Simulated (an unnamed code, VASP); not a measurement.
# SnSe: VASP beside the unnamed code, part 2 of 2

One calculation is typed for both programs; each brings its own data sets. How far apart do they land? The cell is generated by rule, not measured, and may not be a known phase. The cell is taken from a series of runs on this material, whose earlier steps may have relaxed, scaled, displaced or heated it; both programs get it as it stands.

VASP 6.6.1 and the unnamed code.

So far. Step 3 (unnamed code: single point, PBEsol, pair 1): The run ends at a pressure of -0.12 GPa, with forces up to 0.11 eV/Å. Step 5 (VASP: single point, PBEsol, pair 2): The run ends at a pressure of -0.15 GPa, with forces up to 0.21 eV/Å.

The structure was built from a prototype and need not be the compound's stable phase.

## (6) the unnamed code: single point, PBEsol, pair 2

Level of this step: the unnamed code beside VASP: Kohn-Sham DFT, plane waves, PBEsol (unnamed code).

The same cell, functional, mesh and smearing now go to the unnamed code, which takes its cutoff from its data sets.

The cell is taken from a series of runs on this material, whose earlier steps may have relaxed, scaled, displaced or heated it; both programs get it as it stands.

File input.yaml:

```yaml
crystal:
  lattice:
    - [0.0, -3.3296317145, -3.3296317145]
    - [0.0, 3.3296317145, -3.3296317145]
    - [6.6592634289, 0.0, 0.0]
  atoms:
    - { symbol: Sn, position: [0.5097076937, 0.5097076937, 0.5] }
    - { symbol: Sn, position: [-0.0097076937, -0.0097076937, 0.0] }
    - { symbol: Se, position: [0.0480533626, 0.4519466374, 0.75] }
    - { symbol: Se, position: [0.4519466374, 0.0480533626, 0.25] }
kpoints:
  mp_grid: { grid: [8, 8, 6] }
hamiltonian:
  xc: pbesol
scf:
  occupations: { method: methfessel_paxton, width: 0.15 }
output:
  forces: true
  stress: true
  eigenvalues: true
  write_density: true
  write_potential: true
  elf: true
  volumetric_format: npy
```

Launch:

```
$ dft run input.yaml --threads 4 --pin off --max-ram 7168MiB --backend cpu --events-out ev --progress --plain --runs-dir out
```

Numbers of over 12 decimals in the logs are rounded to 6 here.

What it wrote:

```text
[...]
Crystal: 4 atoms, lattice volume = 147.655 Å³
Basis set: ecut = 420 eV, 2887 PW (Γ), exchange–correlation on 64×64×90 points (8 copies of the dense FFT grid, shifted against one another)
Bands: 36, of which v1, the nominal top of the filled ones, is band 30 counted from 1 (29 counted from 0)
Symmetry: 4 space group operations
[...]
k-points: 84 of 384 (time reversal used)
[...]
k-point 0: bands = [... 26 lower, 3.3014, 3.3901, 3.4805, 4.8234, 5.6103, 6.9617, 7.0658, 7.4713, ... 2 higher]
  k-point 1: bands = [... 26 lower, 3.1902, 3.2679, 3.6913, 4.8151, 5.6546, 6.7587, 7.2502, 7.6943, ... 2 higher]
  k-point 2: bands = [... 26 lower, 2.9224, 2.9699, 4.1490, 4.7663, 5.7797, 6.3605, 7.7731, 8.1931, ... 2 higher]
  k-point 83: bands = [... 26 lower, 1.8863, 1.8863, 5.4801, 5.4801, 7.2567, 7.2567, 7.9953, 7.9953, ... 2 higher]
[key lines of the parts left out:]
SCF converged after 8 iterations
Free energy (F): -22748.439172 eV
Fermi energy:    5.621080 eV
P = ⅓ Tr σ = -0.1738 GPa (-1.738 kbar)
```

The job ended after 11 s (4 threads of Arm Neoverse V2, shared host).

The run ends at a pressure of -0.17 GPa, with forces up to 0.19 eV/Å.

## (7) Differences

What differs besides the data sets and the points named for the pairs above, as far as they apply: the data sets hold 60 valence electrons in the unnamed code (on its default PAW (the set named soft_2) files) and 40 in VASP. Total energies have different zeros and are not compared.

Compared:

```csv
quantity,unnamed code,VASP,difference
pressure (GPa),-0.17,-0.15,-0.02
```

Forces (eV/Å; atoms numbered as in POSCAR):

```csv
atom,"unnamed code x, y, z","VASP x, y, z"
Sn1,"0.000, 0.000, -0.193","0.000, 0.000, -0.206"
Sn2,"0.000, 0.000, 0.193","0.000, 0.000, 0.206"
Se3,"0.000, -0.002, 0.000","0.000, 0.006, 0.000"
Se4,"0.000, 0.002, 0.000","0.000, -0.006, 0.000"
```

The forces differ by 6.0 meV/Å r.m.s., which is 7.2 % of the r.m.s. force of 0.084 eV/Å (both taken over all components).

## (8) VASP: single point, PBEsol, pair 3

With cell and atoms fixed, the geometry can't cause a difference; cores, projectors, grids and the points listed under the comparison can.

File INCAR:

```
SYSTEM = SnSe
PREC = Accurate
ENCUT = 500
EDIFF = 1E-06
NELM = 120
ISMEAR = 1
SIGMA = 0.15
LREAL = .FALSE.
ALGO = Normal
GGA = PS
NBANDS = 26
LORBIT = 11
LWAVE = .FALSE.
LCHARG = .FALSE.
ISIF = 2
LASPH = .TRUE.
GGA_COMPAT = .FALSE.
KPAR = 2
```

File POSCAR:

```
SnSe
1.0
    0.0000000000     -3.3296317145     -3.3296317145
    0.0000000000      3.3296317145     -3.3296317145
    6.6592634289      0.0000000000      0.0000000000
Sn Se
2 2
Direct
    0.5136514443      0.5136514443      0.5000000000
    0.9863485557      0.9863485557      0.0000000000
    0.0675750411      0.4324249589      0.7500000000
    0.4324249589      0.0675750411      0.2500000000
```

File KPOINTS:

```
Automatic mesh
0
Gamma
8 8 6
0 0 0
```

Potentials, in the order of the species: Sn_d and Se (PBE family, release 64).

Launch:

```
$ mpirun -np 2 vasp_std
```

What it wrote:

```text
[... set-up lines as in an earlier step ...]
 entering main loop
       N       E                     dE             d eps       ncg     rms          rms(c)
DAV:   1     0.337342811683E+03    0.33734E+03   -0.18535E+04  4372   0.169E+03
DAV:   2     0.296251905525E+02   -0.30772E+03   -0.30202E+03  4516   0.416E+02
DAV:   3    -0.151477765367E+02   -0.44773E+02   -0.43747E+02  5550   0.155E+02
DAV:   4    -0.172301465420E+02   -0.20824E+01   -0.20743E+01  4900   0.348E+01
[...]
DAV:  12    -0.166754409168E+02   -0.72012E-05   -0.27305E-05  5094   0.318E-02    0.639E-03
DAV:  13    -0.166754435682E+02   -0.26514E-05   -0.58936E-06  4020   0.154E-02    0.196E-03
DAV:  14    -0.166754438120E+02   -0.24376E-06   -0.82672E-07  3400   0.746E-03
   1 F= -.16675444E+02 E0= -.16675581E+02  d E =0.411763E-03
```

From OUTCAR (step 8):

```text
  Total        0.1413773      0.0217078     -0.7037409      0.0000000      0.0000000      0.0000000
  in kB        1.5340571      0.2355473     -7.6361555      0.0000000      0.0000000      0.0000000
  external PRESSURE =      -1.9555170 kB  Pullay stress =       0.0000000 kB

 POSITION                                       TOTAL-FORCE (eV/Angst)
 -----------------------------------------------------------------------------------
      3.32963      0.00000     -3.42054         0.000000      0.000000     -0.342497
      0.00000      0.00000     -6.56835         0.000000      0.000000      0.342497
      4.99445      1.21482     -1.66482         0.000000      0.180365     -0.000000
      1.66482     -1.21482     -1.66482         0.000000     -0.180365     -0.000000
 -----------------------------------------------------------------------------------
    total drift:                                0.000000     -0.000000     -0.000000

  FREE ENERGIE OF THE ION-ELECTRON SYSTEM (eV)
  ---------------------------------------------------
  free  energy   TOTEN  =       -16.6754438120 eV

  energy  without entropy=      -16.6758555748  energy(sigma->0) =      -16.67558107

[... 2 parts as in an earlier step ...]

[... 1 further part left out ...]
[key lines of the parts left out:]
E-fermi :   3.0517
```

The gap is under twice the smearing width, so the edge states are partly filled and the run can't tell a small gap from a semimetal. Methfessel-Paxton smearing is not meant for a cell with a gap.

## (9) the unnamed code: single point, PBEsol, pair 3

The same cell, functional, mesh and smearing now go to the unnamed code, which takes its cutoff from its data sets.

The cell is taken from a series of runs on this material, whose earlier steps may have relaxed, scaled, displaced or heated it; both programs get it as it stands.

input.yaml, the sections that differ from step 6:

```yaml
crystal:
  lattice:
    - [0.0, -3.3296317145, -3.3296317145]
    - [0.0, 3.3296317145, -3.3296317145]
    - [6.6592634289, 0.0, 0.0]
  atoms:
    - { symbol: Sn, position: [0.5136514443, 0.5136514443, 0.5] }
    - { symbol: Sn, position: [-0.0136514443, -0.0136514443, 0.0] }
    - { symbol: Se, position: [0.0675750411, 0.4324249589, 0.75] }
    - { symbol: Se, position: [0.4324249589, 0.0675750411, 0.25] }
output:
  forces: true
  stress: true
  eigenvalues: true
# kpoints, hamiltonian, scf: as in step 6
```

Launch:

```
$ dft run input.yaml --threads 4 --pin off --max-ram 7168MiB --backend cpu --events-out ev --progress --plain --runs-dir out
```

What it wrote:

```text
[...]
Crystal: 4 atoms, lattice volume = 147.655 Å³
Basis set: ecut = 420 eV, 2887 PW (Γ), exchange–correlation on 64×64×90 points (8 copies of the dense FFT grid, shifted against one another)
Bands: 36, of which v1, the nominal top of the filled ones, is band 30 counted from 1 (29 counted from 0)
Symmetry: 4 space group operations
[...]
k-points: 84 of 384 (time reversal used)
[...]
k-point 0: bands = [... 26 lower, 3.2823, 3.4419, 3.6252, 4.6572, 5.6430, 6.8139, 7.0078, 7.7440, ... 2 higher]
  k-point 1: bands = [... 26 lower, 3.1834, 3.3212, 3.8048, 4.6400, 5.6964, 6.6279, 7.1753, 7.9800, ... 2 higher]
  k-point 2: bands = [... 26 lower, 2.9407, 3.0155, 4.1875, 4.6238, 5.7916, 6.2705, 7.7044, 8.4641, ... 2 higher]
  k-point 83: bands = [... 26 lower, 1.9419, 1.9419, 5.2524, 5.2524, 7.2195, 7.2195, 8.1234, 8.1234, ... 2 higher]
[key lines of the parts left out:]
SCF converged after 8 iterations
Free energy (F): -22748.432090 eV
Fermi energy:    5.626427 eV
P = ⅓ Tr σ = -0.2258 GPa (-2.258 kbar)
```

It took 8.2 s on 4 threads of Arm Neoverse V2, shared host.

The run ends at a pressure of -0.23 GPa, with forces up to 0.33 eV/Å.

## (10) Comparison

What differs besides the data sets and the points named for the pairs above, as far as they apply: the data sets hold 60 valence electrons in the unnamed code (on its default PAW (the set named soft_2) files) and 40 in VASP. Total energies have different zeros and are not compared.

Compared:

```csv
quantity,unnamed code,VASP,difference
pressure (GPa),-0.23,-0.20,-0.03
```

Forces (eV/Å; atoms numbered as in POSCAR):

```csv
atom,"unnamed code x, y, z","VASP x, y, z"
Sn1,"0.000, 0.000, -0.327","0.000, 0.000, -0.342"
Sn2,"0.000, 0.000, 0.327","0.000, 0.000, 0.342"
Se3,"0.000, 0.172, 0.000","0.000, 0.180, 0.000"
Se4,"0.000, -0.172, 0.000","0.000, -0.180, 0.000"
```

The forces differ by 7.4 meV/Å r.m.s., which is 4.7 % of the r.m.s. force of 0.158 eV/Å (both taken over all components).

## (11) Outcome

```
r.m.s. force difference (single point, PBEsol, pair 1) : 4.9 meV/Å
r.m.s. force difference (single point, PBEsol, pair 2) : 6.0 meV/Å
r.m.s. force difference (single point, PBEsol, pair 3) : 7.4 meV/Å
```

The r.m.s. force difference is 7.4 meV/Å (single point, PBEsol, pair 3), within the 12 meV/Å picked in this series as the mark of a large difference. The data sets hold unlike numbers of valence electrons (60 in the unnamed code and 40 in VASP), so part of the differences may come from the potentials. 5 further pairs of this series are not shown here. Such differences can come from data sets, numerical settings and the points named under the comparisons, not from the functional's error against experiment.

[Lines on the potential files, build, host, timing and source positions are cut from VASP's logs without a mark.]

[Logs are printed without paths, hosts, clocks, repeated set-up lines and the standing remarks that a program may print on its own settings, such as how far it seeks lower states.]

[Hosts, paths, dates, database ids (printed as entryN), source tags and the programs' standing remarks are cut or masked in the printed files.]

[VASP runs that did not converge can be left out without a line of their own.]
